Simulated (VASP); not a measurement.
Method: HSE06 screened hybrid, VASP's PBE PAW potentials (set 64) (plane waves; VASP).

VASP input:

File KPOINTS:
```
Automatic mesh
0
Gamma
1 1 1
0 0 0
```

POSCAR:
```
F2 molecule
11.0
  1.0000000000   0.0000000000   0.0000000000
  0.0000000000   1.0454545455   0.0000000000
  0.0000000000   0.0000000000   1.0909090909
F
2
Cart
  0.5000000000   0.5227272727   0.4807709686
  0.5000000000   0.5227272727   0.6101381223
```

### INCAR
```
SYSTEM = F2 molecule
PREC = Normal
ENCUT = 400
EDIFF = 1E-5
NELM = 50
ALGO = Normal
LREAL = .FALSE.
LASPH = .TRUE.
ISMEAR = 0
SIGMA = 0.01
GGA = PE
LWAVE = .FALSE.
LCHARG = .FALSE.
NELMIN = 4
HFSCREEN = 0.2
AEXX = 0.25
LHFCALC = .TRUE.
PRECFOCK = Fast
ISYM = 3
ISIF = 0
```

POTCAR, in this order: F (PBE.64 set). Program: vasp_gam. Read from the step before: WAVECAR.

Question: What will the output report for the number of irreducible k-points (NKPTS), largest plane-wave count, number of space-group operations, FFT grid (NGX, NGY, NGZ)?

Answer: 
```json
{
 "number of irreducible k-points (NKPTS)": "1",
 "largest_plane_wave_count": "13783",
 "number_of_space_group_operations": "8",
 "FFT grid (NGX, NGY, NGZ)": "54 × 56 × 60"
}
```

The cell is a molecule in a box. The box is set by hand; the molecule's bond length comes from a PBE relaxation.
